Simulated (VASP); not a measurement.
Data:

```xyz
8
Lattice="2.5679 0.0000 0.0000 0.0000 3.6315 0.0000 0.0000 0.0000 25.3608" Properties=species:S:1:pos:R:3 pbc="T T T"
Cu     0.0000     0.0000     8.1866
Cu     1.2839     1.8158     9.4706
Cu     0.0000     0.0000    10.7545
Cu     1.2839     1.8158    12.0384
Cu     0.0000     0.0000    13.3224
Cu     1.2839     1.8158    14.6063
Cu     0.0000     0.0000    15.8902
Cu     1.2839     1.8158    17.1742
```

All values below come from PBE GGA, VASP's PBE PAW potentials (set 64) (plane waves; VASP). Run with PREC = Normal, EDIFF = 1E-5, 400 eV cut-off, 11×8×1 Γ-centred mesh, first-order Methfessel-Paxton smearing of 0.10 eV, potentials Cu.

Problem. The ions are relaxed. What does this cell relax into?

Solution. 
```xyz
8
Lattice="2.5679 0.0000 0.0000 0.0000 3.6315 0.0000 0.0000 0.0000 25.3608" Properties=species:S:1:pos:R:3 pbc="T T T"
Cu     0.0000     0.0000     8.2626
Cu     1.2839     1.8158     9.4211
Cu     0.0000     0.0000    10.7654
Cu     1.2839     1.8158    12.0251
Cu     0.0000     0.0000    13.3357
Cu     1.2839     1.8158    14.5954
Cu     0.0000     0.0000    15.9397
Cu     1.2839     1.8158    17.0982
```

Problem. How much energy does the relaxation gain?

Solution. The energy (σ→0) changes by -6.2 meV/atom, in 7 ionic steps.

The cell is a thin slab with vacuum, built from Cu (fcc): (110) face.
